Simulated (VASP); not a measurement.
Method: PBE GGA, VASP's PBE PAW potentials (set 64) (plane waves; VASP 6.6.1).

Input for VASP

File POSCAR:
```
Rh, (111) planes slid
1
    2.6870060000     0.0000000000     0.0000000000
   -1.3435030000     2.3270150000     0.0000000000
    0.6717510000     0.3878360000    19.7453790000
Rh
9
Direct
 -0.0000330000  -0.0000170000   0.0001000000
  0.6295960000   0.3147980000   0.1112110000
  0.2592260000   0.6296130000   0.2223220000
  0.8888560000  -0.0555720000   0.3334330000
  0.5184850000   0.2592430000   0.4445440000
  0.1481150000   0.5740570000   0.5556560000
  0.7777440000  -0.1111280000   0.6667670000
  0.4073740000   0.2036870000   0.7778780000
  0.0370040000   0.5185020000   0.8889890000
```

### KPOINTS
```
Regular mesh
0
gamma
  14 14 2
0 0 0
```

**INCAR**
```
SYSTEM = Rh, (111) planes slid
PREC = Normal
ENCUT = 400
EDIFF = 1E-5
NELM = 100
ALGO = Normal
LREAL = Auto
LASPH = .TRUE.
ISMEAR = 1
SIGMA = 0.1
GGA = PE
LMAXMIX = 4
LWAVE = .TRUE.
LCHARG = .FALSE.
NELMIN = 4
SYMPREC = 1E-4
IBRION = 2
ISIF = 2
NSW = 0
EDIFFG = -0.03
```

POTCAR, in this order: Rh_pv (PBE.64 set). Program: vasp_std.

Output

**OUTCAR**
```
 ion  position               nearest neighbor table
   1  1.000  1.000  0.000-   9 2.57   9 2.57   2 2.69   2 2.69   2 2.69   9 3.20   9 3.20
   2  0.630  0.315  0.111-   1 2.69   3 2.69   1 2.69   3 2.69   3 2.69   1 2.69
   3  0.259  0.630  0.222-   4 2.69   2 2.69   2 2.69   4 2.69   4 2.69   2 2.69
   4  0.889  0.944  0.333-   5 2.69   3 2.69   5 2.69   3 2.69   3 2.69   5 2.69
   5  0.518  0.259  0.445-   4 2.69   4 2.69   4 2.69   6 2.69   6 2.69   6 2.69
   6  0.148  0.574  0.556-   7 2.69   7 2.69   7 2.69   5 2.69   5 2.69   5 2.69
   7  0.778  0.889  0.667-   6 2.69   8 2.69   6 2.69   8 2.69   8 2.69   6 2.69
   8  0.407  0.204  0.778-   7 2.69   9 2.69   9 2.69   7 2.69   7 2.69   9 2.69
   9  0.037  0.519  0.889-   1 2.57   1 2.57   8 2.69   8 2.69   8 2.69   1 3.20   1 3.20
  LATTYP: Found a base centered monoclinic cell.
 ALAT       =     4.6540306842
 B/A-ratio  =     0.5773502126
 C/A-ratio  =     4.2459128629
 COS(beta)  =    -0.0392534178
 Subroutine PRICEL returns:
 Original cell was already a primitive cell.
 Subroutine GETGRP returns: Found  4 space group operations
The static configuration has the point symmetry C_1h.
 The point group associated with its full space group is C_2h.
The dynamic configuration has the point symmetry C_1h.
 Subroutine INISYM returns: Found  4 space group operations
 Subroutine IBZKPT returns following result:
 Found    114 irreducible k-points:

 Following reciprocal coordinates:
            Coordinates               Weight
  0.000000  0.000000  0.000000      1.000000
  0.071429  0.000000 -0.000000      2.000000
  0.142857 -0.000000  0.000000      2.000000
  0.214286  0.000000 -0.000000      2.000000
  0.285714  0.000000 -0.000000      2.000000
  0.357143  0.000000 -0.000000      2.000000
  0.428571  0.000000 -0.000000      2.000000
  0.500000 -0.000000 -0.000000      1.000000
  0.000000  0.071429  0.000000      4.000000
  0.071429  0.071429 -0.000000      4.000000
  0.142857  0.071429  0.000000      4.000000
  0.214286  0.071429 -0.000000      4.000000
  0.285714  0.071429 -0.000000      4.000000
  0.357143  0.071429 -0.000000      4.000000
  0.428571  0.071429  0.000000      4.000000
  0.000000  0.142857  0.000000      4.000000
  0.071429  0.142857 -0.000000      4.000000
  0.142857  0.142857  0.000000      4.000000
  0.214286  0.142857 -0.000000      4.000000
  0.285714  0.142857 -0.000000      4.000000
  0.357143  0.142857  0.000000      4.000000
  0.428571  0.142857  0.000000      2.000000
 -0.071429  0.142857  0.000000      2.000000
  0.000000  0.214286  0.000000      4.000000
  0.071429  0.214286  0.000000      4.000000
  0.142857  0.214286  0.000000      4.000000
  0.214286  0.214286 -0.000000      4.000000
  0.285714  0.214286  0.000000      4.000000
  0.357143  0.214286 -0.000000      4.000000
 -0.142857  0.214286 -0.000000      4.000000
  0.000000  0.285714  0.000000      4.000000
  0.071429  0.285714  0.000000      4.000000
  0.142857  0.285714  0.000000      4.000000
  0.214286  0.285714  0.000000      4.000000
  0.285714  0.285714 -0.000000      4.000000
  0.357143  0.285714  0.000000      2.000000
 -0.214286  0.285714  0.000000      4.000000
 -0.142857  0.285714  0.000000      2.000000
  0.000000  0.357143  0.000000      4.000000
  0.071429  0.357143  0.000000      4.000000
   k-points           NKPTS =    114   k-points in BZ     NKDIM =    114   number of bands    NBANDS=     81
   number of dos      NEDOS =    301   number of ions     NIONS =      9
   total plane-waves  NPLWV =  19208
   dimension x,y,z NGX =    14 NGY =   14 NGZ =   98
   dimension x,y,z NGXF=    28 NGYF=   28 NGZF=  196
   ions per type =               9
   PREC   = normal    normal or accurate (medium, high low for compatibility)
   ISTART =      0    job   : 0-new  1-cont  2-samecut
...
```

OSZICAR:
```
       N       E                     dE             d eps       ncg     rms          rms(c)
DAV:   1     0.168306359148E+04    0.16831E+04   -0.70452E+04 19340   0.162E+03
DAV:   2     0.607652604540E+01   -0.16770E+04   -0.16277E+04 19242   0.559E+02
DAV:   3    -0.676801832011E+02   -0.73757E+02   -0.68224E+02 19963   0.120E+02
DAV:   4    -0.694381693356E+02   -0.17580E+01   -0.17397E+01 19356   0.163E+01
DAV:   5    -0.694665365485E+02   -0.28367E-01   -0.28352E-01 19890   0.204E+00    0.308E+01
DAV:   6    -0.654263482413E+02    0.40402E+01   -0.14909E+01 18976   0.202E+01    0.120E+01
DAV:   7    -0.107315594348E+03   -0.41889E+02   -0.82186E+01 24590   0.797E+01    0.519E+01
DAV:   8    -0.714770885370E+02    0.35839E+02   -0.44448E+01 22813   0.277E+01    0.235E+01
DAV:   9    -0.665366407405E+02    0.49404E+01   -0.77867E+00 19343   0.170E+01    0.131E+01
DAV:  10    -0.655952124048E+02    0.94143E+00   -0.90088E+00 19949   0.162E+01    0.826E+00
DAV:  11    -0.657684547198E+02   -0.17324E+00   -0.30096E+00 19736   0.946E+00    0.923E+00
DAV:  12    -0.651137086483E+02    0.65475E+00   -0.12290E+00 19985   0.559E+00    0.290E+00
DAV:  13    -0.650585706855E+02    0.55138E-01   -0.14344E-01 19942   0.263E+00    0.159E+00
DAV:  14    -0.650517650014E+02    0.68057E-02   -0.21668E-02 19317   0.118E+00    0.123E+00
DAV:  15    -0.650465862931E+02    0.51787E-02   -0.40843E-02 19947   0.134E+00    0.689E-01
DAV:  16    -0.650464477431E+02    0.13855E-03   -0.46974E-03 19705   0.438E-01    0.518E-01
DAV:  17    -0.650465579220E+02   -0.11018E-03   -0.51251E-04 19174   0.183E-01    0.482E-01
DAV:  18    -0.650450892954E+02    0.14686E-02   -0.14353E-03 18869   0.252E-01    0.273E-01
DAV:  19    -0.650447256458E+02    0.36365E-03   -0.29879E-04 16717   0.106E-01    0.183E-01
DAV:  20    -0.650444936973E+02    0.23195E-03   -0.29666E-04 13233   0.105E-01    0.821E-02
DAV:  21    -0.650444460849E+02    0.47612E-04   -0.97368E-05 15194   0.558E-02    0.278E-02
DAV:  22    -0.650444405694E+02    0.55155E-05   -0.17336E-05 10055   0.211E-02
   1 F= -.65044441E+02 E0= -.65043620E+02  d E =-.246216E-02
```

File OUTCAR:
```
------------------------ aborting loop because EDIFF is reached ----------------------------------------
  FORCE on cell =-STRESS in cart. coord.  units (eV):
  Direction    XX          YY          ZZ          XY          YZ          ZX
  --------------------------------------------------------------------------------------
  Total        4.0983820      4.3397310      5.1627400     -0.2090158     -0.3878912     -0.6718462
  in kB       53.1850692     56.3170760     66.9973379     -2.7124164     -5.0336991     -8.7186080
  external PRESSURE =      58.8331610 kB  Pullay stress =       0.0000000 kB
  volume of cell :      123.46
      direct lattice vectors                 reciprocal lattice vectors
     2.687006000  0.000000000  0.000000000     0.372161432  0.214867545 -0.016881579
    -1.343503000  2.327015000  0.000000000     0.000000000  0.429735090 -0.008440797
     0.671751000  0.387836000 19.745379000     0.000000000  0.000000000  0.050644761
 POSITION                                       TOTAL-FORCE (eV/Angst)
 -----------------------------------------------------------------------------------
      1.34350      2.32701      0.00197         0.023531      0.013585      0.706970
      1.34350      0.77567      2.19590        -0.071602     -0.041339      0.027294
     -0.00000      1.55134      4.38983        -0.033199     -0.019167     -0.017582
      1.34350      2.32702      6.58376         0.001316      0.000760     -0.022860
      1.34350      0.77567      8.77769         0.000000     -0.000000      0.000000
      0.00000      1.55134     10.97164        -0.001316     -0.000760      0.022860
      1.34350      2.32701     13.16557         0.033199      0.019167      0.017582
      1.34350      0.77567     15.35950         0.071602      0.041339     -0.027294
      0.00000      1.55134     17.55342        -0.023531     -0.013585     -0.706970
 -----------------------------------------------------------------------------------
    total drift:                                0.004437      0.004024      0.009992
  FREE ENERGIE OF THE ION-ELECTRON SYSTEM (eV)
  ---------------------------------------------------
  free  energy   TOTEN  =       -65.0444405694 eV

  energy  without entropy=      -65.0419784112  energy(sigma->0) =      -65.04361985
```
(Selected blocks of OUTCAR.)

The cell is a supercell, built from Rh (fcc).
